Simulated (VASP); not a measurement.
Computed with modified Becke-Johnson potential (mBJ), VASP's LDA PAW potentials (set 64) (plane waves; VASP 6.6.1).

VASP ran on this input.

KPOINTS_OPT:
```
k-points along high-symmetry lines
15
Line-mode
Reciprocal
  0.000000   0.000000   0.000000 ! GAMMA
  0.500000   0.500000   0.000000 ! S

  0.000000   0.000000   0.000000 ! GAMMA
  0.000000   0.000000   0.500000 ! Z

  0.000000   0.000000   0.000000 ! GAMMA
  0.500000   0.000000   0.000000 ! X

  0.000000   0.000000   0.000000 ! GAMMA
  0.000000   0.500000   0.000000 ! Y

  0.000000   0.000000   0.000000 ! GAMMA
  0.500000   0.000000   0.500000 ! U

  0.000000   0.000000   0.000000 ! GAMMA
  0.000000   0.500000   0.500000 ! T

  0.500000   0.500000   0.000000 ! S
  0.500000   0.500000   0.500000 ! R

  0.000000   0.000000   0.500000 ! Z
  0.500000   0.500000   0.500000 ! R
```

INCAR:
```
# general
SYSTEM  = ZnSe
PREC    = Accurate
ENCUT   = 400
LREAL   = F
LASPH   = T

# electronic loop
EDIFF   = 1E-6
NELM    = 200
ALGO    = Normal
LMAXMIX = 4
LMIXTAU = T

# smearing
ISMEAR  = 0
SIGMA   = 0.05

# functional
METAGGA = MBJ

# ions
ISIF    = 0

# output
LWAVE   = F
LCHARG  = F
LORBIT  = 11
```

File KPOINTS:
```
Automatic mesh
0
Gamma
6 6 4
0 0 0
```

**POSCAR**
```
ZnSe
3.9825290
  0.9999999839   0.0000000000   0.0000000000
  0.0000000000   0.9999999839   0.0000000000
  0.0000000000   0.0000000000   1.3830117926
Zn Se
2 2
direct
  0.0000000000   1.0000000000   0.0000000000
  0.5000000000   0.5000000000   0.5000000000
  0.5000000000   0.0000000000   0.2500000000
  1.0000000000   0.5000000000   0.7500000000
```

POTCAR, in this order: Zn Se (LDA.64 set). Program: vasp_std. Read from the step before: WAVECAR.

The run wrote:

OSZICAR:
```
       N       E                     dE             d eps       ncg     rms          rms(c)
DAV:   1    -0.910629255394E+02   -0.91063E+02   -0.57285E+00  1526   0.377E+01    0.546E+00
DAV:   2    -0.911724858603E+02   -0.10956E+00   -0.36472E+00  1320   0.193E+01    0.105E+01
DAV:   3    -0.913148336188E+02   -0.14235E+00   -0.21640E-01  1470   0.430E+00    0.113E+01
DAV:   4    -0.911741028741E+02    0.14073E+00   -0.54559E-01  1328   0.573E+00    0.905E+00
DAV:   5    -0.895570723181E+02    0.16170E+01   -0.48125E-01  1320   0.583E+00    0.401E+00
DAV:   6    -0.894886468225E+02    0.68425E-01   -0.37968E-01  1320   0.481E+00    0.389E+00
DAV:   7    -0.890693030604E+02    0.41934E+00   -0.98832E-02  1320   0.242E+00    0.278E+00
DAV:   8    -0.886574044972E+02    0.41190E+00   -0.31362E-02  1320   0.106E+00    0.159E+00
DAV:   9    -0.885205684095E+02    0.13684E+00   -0.36181E-02  1332   0.200E+00    0.682E-01
DAV:  10    -0.885399300951E+02   -0.19362E-01   -0.19891E-02  1328   0.156E+00    0.105E+00
DAV:  11    -0.884703327785E+02    0.69597E-01   -0.12833E-03  1488   0.314E-01    0.708E-01
DAV:  12    -0.884379471822E+02    0.32386E-01   -0.53871E-04  1320   0.337E-01    0.580E-01
DAV:  13    -0.883279794428E+02    0.10997E+00   -0.87369E-04  1404   0.216E-01    0.254E-01
DAV:  14    -0.883115477881E+02    0.16432E-01   -0.35853E-04  1320   0.165E-01    0.235E-01
DAV:  15    -0.882778029688E+02    0.33745E-01   -0.61330E-05  1458   0.646E-02    0.936E-02
DAV:  16    -0.882669575760E+02    0.10845E-01   -0.44238E-05  1380   0.612E-02    0.822E-02
DAV:  17    -0.882604227752E+02    0.65348E-02   -0.73108E-06  1492   0.396E-02    0.595E-02
DAV:  18    -0.882509276878E+02    0.94951E-02   -0.70353E-06  1348   0.253E-02    0.855E-03
DAV:  19    -0.882502881925E+02    0.63950E-03   -0.30622E-06  1200   0.146E-02    0.125E-02
DAV:  20    -0.882490360020E+02    0.12522E-02   -0.36268E-07   696   0.650E-03    0.655E-03
DAV:  21    -0.882486169062E+02    0.41910E-03   -0.62337E-08   684   0.247E-03    0.565E-03
DAV:  22    -0.882469295503E+02    0.16874E-02   -0.17816E-07   660   0.475E-03    0.452E-04
DAV:  23    -0.882468002816E+02    0.12927E-03   -0.11133E-07   660   0.392E-03    0.127E-03
DAV:  24    -0.882467438492E+02    0.56432E-04   -0.12586E-08   660   0.161E-03    0.705E-04
DAV:  25    -0.882466666732E+02    0.77176E-04   -0.24172E-09   660   0.469E-04    0.381E-04
DAV:  26    -0.882466615263E+02    0.51469E-05   -0.72212E-10   660   0.309E-04    0.394E-04
DAV:  27    -0.882465969320E+02    0.64594E-04   -0.45629E-10   660   0.222E-04    0.195E-04
DAV:  28    -0.882466377981E+02   -0.40866E-04   -0.41779E-10   660   0.166E-04    0.747E-05
DAV:  29    -0.882466451819E+02   -0.73837E-05   -0.17371E-10   660   0.147E-04    0.976E-05
DAV:  30    -0.882466634297E+02   -0.18248E-04   -0.59990E-11   660   0.866E-05    0.420E-05
DAV:  31    -0.882466643844E+02   -0.95473E-06   -0.28526E-11   660   0.660E-05
   1 F= -.88246664E+02 E0= -.88246664E+02  d E =-.369852E-11
       N       E                     dE             ncg
       N       E                     dE             ncg
       N       E                     dE             ncg
       N       E                     dE             ncg
```

File OUTCAR:
```
------------------------ aborting loop because EDIFF is reached ----------------------------------------
  volume of cell :       87.36
      direct lattice vectors                 reciprocal lattice vectors
     3.982528936  0.000000000  0.000000000     0.251096732  0.000000000  0.000000000
     0.000000000  3.982528936  0.000000000     0.000000000  0.251096732  0.000000000
     0.000000000  0.000000000  5.507884571     0.000000000  0.000000000  0.181557908
  FREE ENERGIE OF THE ION-ELECTRON SYSTEM (eV)
  ---------------------------------------------------
  free  energy   TOTEN  =       -88.2466643844 eV

  energy  without entropy=      -88.2466643844  energy(sigma->0) =      -88.24666438

     CMBJ =    1.0000

     CMBJA=   -0.0120

     CMBJB=    1.0230

     CMBJE=    0.5000

    CMBJ =    1.2817

 total charge

# of ion       s       p       d       tot
------------------------------------------
    1        0.439   0.419   9.803  10.661
    2        0.439   0.419   9.803  10.661
    3        1.551   2.722   0.033   4.306
    4        1.551   2.722   0.033   4.306
--------------------------------------------------
tot          3.980   6.283  19.672  29.935
```
(Selected blocks of OUTCAR.)

### OUTCAR
```
 val. band max:        2.4627913781   @ k =   0.0000   0.0000   0.0000

 cond. band min:       5.3465506722   @ k =   0.0000   0.0000   0.0000


 Fermi energy:         2.6736537602

 k-point     1 :       0.0000    0.0000    0.0000
  band No.  band energies     occupation
      1     -10.8410      2.00000
      2      -9.7644      2.00000
      3      -3.9546      2.00000
      4      -3.9546      2.00000
      5      -3.9458      2.00000
      6      -3.8404      2.00000
      7      -3.6780      2.00000
      8      -3.6780      2.00000
      9      -3.4693      2.00000
     10      -3.4671      2.00000
     11      -3.4124      2.00000
     12      -3.2883      2.00000
     13      -1.9003      2.00000
     14       0.2137      2.00000
     15       0.2137      2.00000
     16       2.3845      2.00000
     17       2.3845      2.00000
     18       2.4628      2.00000
     19       5.3466      0.00000
     20       6.1913      0.00000
     21       6.7066      0.00000
     22       9.0727      0.00000

 k-point     2 :       0.1667    0.0000    0.0000
  band No.  band energies     occupation
      1     -10.7230      2.00000
      2      -9.7720      2.00000
      3      -3.9412      2.00000
      4      -3.9370      2.00000
      5      -3.9186      2.00000
      6      -3.8206      2.00000
      7      -3.6999      2.00000
      8      -3.6392      2.00000
      9      -3.4751      2.00000
     10      -3.4654      2.00000
     11      -3.4284      2.00000
     12      -3.2393      2.00000
     13      -1.8906      2.00000
     14      -0.2845      2.00000
     15       0.3947      2.00000
     16       1.3175      2.00000
     17       2.0742      2.00000
     18       2.2969      2.00000
     19       6.2534      0.00000
     20       6.5750      0.00000
     21       7.7158      0.00000
     22       8.9225      0.00000

 k-point     3 :       0.3333    0.0000    0.0000
  band No.  band energies     occupation
      1     -10.4208      2.00000
...
```

mBJ is a potential without an energy functional, so only the levels count.

The compound is ZnSe in the zinc blende structure. This cell is a film held at an in-plane strain of +1 % and +1 %.
